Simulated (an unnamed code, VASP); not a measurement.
# PtSe2: VASP beside the unnamed code

Aim: how closely do two programs agree when they are given the same cell, functional and k mesh? The start cell is built, not measured: As first built, before any earlier steps moved the atoms (in the runner's words): it takes the PtS2 structure with some of its atoms replaced by other elements, volume scaled by an estimate. The cell is taken from a series of VASP runs on this material, whose earlier steps may have relaxed, scaled or displaced it; both programs get it as it stands.

Calculated with the unnamed code; plane waves, with VASP 6.6.1 beside it; band structure at HSE06.

## (1) The starting structure

The structure is trigonal, space group P-3m1 (No. 164). Conventional cell: a = 3.785 Å, b = 3.785 Å, c = 5.384 Å, α = 90.00°, β = 90.00°, γ = 120.00°. Pt has 6 Se at 2.54 Å nearest. Se has 3 Pt at 2.54 Å nearest. As first built, before any earlier steps moved the atoms (in the runner's words): sites of the PtS2 structure (space group 164) filled with other elements, volume scaled by an estimate. Farther neighbours and most contacts between anions are not listed.

## (2) VASP: band structure, HSE06

Levels along a path test the potential and the projectors away from the mesh points.

Lines of VASP's logs that name or quote its potential files are left out.

The run reads the wave functions of an earlier VASP run, which isn't shown here.

File INCAR:

```
SYSTEM = PtSe2
PREC = Accurate
ENCUT = 400
EDIFF = 1E-06
NELM = 100
ISMEAR = 0
SIGMA = 0.02
LREAL = .FALSE.
ALGO = Normal
LHFCALC = .TRUE.
AEXX = 0.25
GGA = PE
HFSCREEN = 0.2
LASPH = .TRUE.
NBANDS = 17
PRECFOCK = Fast
LORBIT = 11
LWAVE = .FALSE.
LCHARG = .FALSE.
KPAR = 4
```

File POSCAR:

```
PtSe2
1.0
    3.7845975877      0.0000000000      0.0000000000
   -1.8922987938      3.2775575000      0.0000000000
    0.0000000000      0.0000000000      5.3840240956
Pt Se
1 2
Direct
    0.0000000000      0.0000000000      0.0000000000
    0.3333333300      0.6666666700      0.2389777842
    0.6666666700      0.3333333300      0.7610222158
```

File KPOINTS:

```
Automatic mesh
0
Gamma
4 4 3
0 0 0
```

File KPOINTS_OPT:

```
Line mode
6
Line-mode
Reciprocal
  0.00000000   0.00000000   0.00000000 GAMMA
  0.50000000   0.00000000   0.00000000 M

  0.50000000   0.00000000   0.00000000 M
  0.33333333   0.33333333   0.00000000 K

  0.33333333   0.33333333   0.00000000 K
  0.00000000   0.00000000   0.00000000 GAMMA

  0.00000000   0.00000000   0.00000000 GAMMA
  0.00000000   0.00000000   0.50000000 A

  0.00000000   0.00000000   0.50000000 A
  0.50000000   0.00000000   0.50000000 L

  0.50000000   0.00000000   0.50000000 L
  0.33333333   0.33333333   0.50000000 H

  0.33333333   0.33333333   0.50000000 H
  0.00000000   0.00000000   0.50000000 A

  0.50000000   0.00000000   0.50000000 L
  0.50000000   0.00000000   0.00000000 M

  0.33333333   0.33333333   0.00000000 K
  0.33333333   0.33333333   0.50000000 H
```

PAW data sets: Pt and Se (PBE family, release 64).

Run with:

```sh
$ mpirun -np 4 vasp_std
```

Numbers of over 12 decimals in the logs are rounded to 6 here.

The program printed:

```text
[banner, memory and clock lines left out]
running    4 mpi-ranks, on    1 nodes
 distrk:  each k-point on    1 cores,    4 groups
 distr:  one band on    1 cores,    1 groups

 POSCAR found type information on POSCAR PtSe
 POSCAR found :  2 types and       3 ions
 LDA part: xc-table for (Slater+PW92), standard interpolation
 found WAVECAR, reading the header
 POSCAR, INCAR and KPOINTS ok, starting setup
 FFT: planning ... GRIDC
 FFT: planning ... GRID_SOFT
 FFT: planning ... GRID
 reading WAVECAR
 the WAVECAR file was read successfully
 initial charge from wavefunction
 entering main loop
       N       E                     dE             d eps       ncg     rms          rms(c)
DAV:   1    -0.172471311945E+02   -0.17247E+02   -0.78580E-01   323   0.717E+00    0.191E+00
DAV:   2    -0.172652836601E+02   -0.18152E-01   -0.44808E-02   362   0.141E+00    0.125E+00
DAV:   3    -0.172644329954E+02    0.85066E-03   -0.27987E-03   356   0.400E-01    0.740E-01
DAV:   4    -0.172639627884E+02    0.47021E-03   -0.86472E-04   374   0.229E-01    0.414E-01
DAV:   5    -0.172638374408E+02    0.12535E-03   -0.14916E-04   354   0.849E-02    0.235E-01
DAV:   6    -0.172638028192E+02    0.34622E-04   -0.41246E-05   348   0.472E-02    0.133E-01
DAV:   7    -0.172637951350E+02    0.76842E-05   -0.95528E-06   370   0.223E-02    0.760E-02
DAV:   8    -0.172637940272E+02    0.11078E-05   -0.29944E-06   320   0.121E-02    0.438E-02
DAV:   9    -0.172637944569E+02   -0.42969E-06   -0.82387E-07   214   0.694E-03
   1 F= -.17263794E+02 E0= -.17263794E+02  d E =-.111541E-12
 Start KPOINTS_OPT (optional k-point list driver)
k-point batch [1-9\54]
       N       E                     dE             ncg
DAV:   1     0.854241743813E+03   -0.30420E+04      322
DAV:   2    -0.203382639320E+03   -0.10576E+04      389
DAV:   3    -0.281046908989E+03   -0.77664E+02      347
DAV:   4    -0.282179842599E+03   -0.11329E+01      356
DAV:   5    -0.282191749462E+03   -0.11907E-01      371
DAV:   6    -0.282191892975E+03   -0.14351E-03      354
DAV:   7    -0.282191895885E+03   -0.29105E-05      364
DAV:   8    -0.282191895954E+03   -0.69288E-07      293
[...]
k-point batch [46-54\54]
       N       E                     dE             ncg
DAV:   1     0.738849677303E+03   -0.53712E+04      322
DAV:   2    -0.253283188680E+03   -0.99213E+03      350
DAV:   3    -0.318298663507E+03   -0.65015E+02      357
DAV:   4    -0.319384130370E+03   -0.10855E+01      390
DAV:   5    -0.319393806747E+03   -0.96764E-02      371
DAV:   6    -0.319393926864E+03   -0.12012E-03      378
DAV:   7    -0.319393929549E+03   -0.26847E-05      371
DAV:   8    -0.319393929616E+03   -0.67805E-07      307
```

OUTCAR, selected parts (step 2):

```text
ion  position               nearest neighbor table
   1  0.000  0.000  0.000-   2 2.54   3 2.54   3 2.54   2 2.54   3 2.54   2 2.54
   2  0.333  0.667  0.239-   1 2.54   1 2.54   1 2.54
   3  0.667  0.333  0.761-   1 2.54   1 2.54   1 2.54

  LATTYP: Found a hexagonal cell.
 ALAT       =     3.7845975877
 C/A-ratio  =     1.4226146825

 Subroutine GETGRP returns: Found 12 space group operations
 (whereof 12 operations were pure point group operations)

The static configuration has the point symmetry D_3d.

 Found      9 irreducible k-points:

   k-points           NKPTS =      9   k-points in BZ     NKDIM =     48   number of bands    NBANDS=     17

   dimension x,y,z NGX =    28 NGY =   28 NGZ =   36
   dimension x,y,z NGXF=    56 NGYF=   56 NGZF=   72

   ENCUT  =  400.0 eV  29.40 Ry    5.42 a.u.   6.17  6.17  8.78*2*pi/ulx,y,z

   NELECT =      22.0000    total number of electrons

 k-points in reciprocal lattice and weights: Automatic mesh
   0.00000000  0.00000000  0.00000000       0.021
   0.25000000  0.00000000  0.00000000       0.125
   0.50000000  0.00000000  0.00000000       0.062
   0.25000000  0.25000000  0.00000000       0.125
   0.00000000  0.00000000  0.33333333       0.042
   0.25000000  0.00000000  0.33333333       0.125
   0.00000000  0.25000000  0.33333333       0.125
   0.50000000  0.00000000  0.33333333       0.125
   0.25000000  0.25000000  0.33333333       0.250

  exchange ACFDT corr.  =         0.00000000  see jH, gK, PRB 81, 115126

 average (electrostatic) potential at core
       1 -64.7631       2 -50.1896       3 -50.1896

 E-fermi :   5.2902

 k-point     1 :       0.0000    0.0000    0.0000
  band No.  band energies     occupation
    ...
      7       0.3188      2.00000
      8       1.8702      2.00000
      9       3.8709      2.00000
     10       3.8709      2.00000
     11       5.1638      2.00000
     12       7.0398      0.00000
     13       7.0398      0.00000
     14       9.6148      0.00000
     15       9.6790      0.00000
     16      13.1817      0.00000
    ...

 k-point     2 :       0.2500    0.0000    0.0000
  band No.  band energies     occupation
    ...
      7       0.0693      2.00000
      8       1.0773      2.00000
      9       2.5053      2.00000
     10       3.0731      2.00000
     11       3.7837      2.00000
     12       6.5248      0.00000
     13       7.2117      0.00000
     14      10.5401      0.00000
     15      12.0860      0.00000
     16      13.4868      0.00000
    ...

 k-point     3 :       0.5000    0.0000    0.0000
  band No.  band energies     occupation
    ...
      7       0.7285      2.00000
      8       0.8802      2.00000
      9       1.4586      2.00000
     10       1.4898      2.00000
     11       1.6242      2.00000
     12       6.2678      0.00000
     13       7.6503      0.00000
     14      10.2217      0.00000
     15      11.4576      0.00000
     16      12.9405      0.00000
    ...

  energy-cutoff  :      400.00
  volume of cell :       66.78
      direct lattice vectors                 reciprocal lattice vectors
     3.784597588  0.000000000  0.000000000     0.264228885  0.152552625  0.000000000
    -1.892298794  3.277557500  0.000000000     0.000000000  0.305105250  0.000000000
     0.000000000  0.000000000  5.384024096     0.000000000  0.000000000  0.185734681

 POSITION                                       TOTAL-FORCE (eV/Angst)
 -----------------------------------------------------------------------------------
      0.00000      0.00000      0.00000         0.000000      0.000000      0.000000
     -0.00000      2.18504      1.28666        -0.000000      0.000000     -0.470654
      1.89230      1.09252      4.09736         0.000000      0.000000      0.470654
 -----------------------------------------------------------------------------------
    total drift:                               -0.000001     -0.000004     -0.000000

  FREE ENERGIE OF THE ION-ELECTRON SYSTEM (eV)
  ---------------------------------------------------
  free  energy   TOTEN  =       -17.2637944569 eV

  energy  without entropy=      -17.2637944569  energy(sigma->0) =      -17.26379446

 total charge
# of ion       s       p       d       tot
------------------------------------------
    1        0.697   0.681   8.000   9.379
    2        1.493   2.259   0.057   3.808
    3        1.493   2.259   0.057   3.808
--------------------------------------------------
tot          3.683   5.199   8.114  16.996

[... 3 further parts left out ...]
```

(Continued in part 2 of 2.)

[Lines on the potential files, build, host, timing and source positions are cut from VASP's logs without a mark.]

[Logs are printed without paths, hosts, clocks, repeated set-up lines and the standing remarks that a program may print on its own settings, such as how far it seeks lower states.]

[Hosts, paths, dates, database ids (printed as entryN), source tags and the programs' standing remarks are cut or masked in the printed files.]
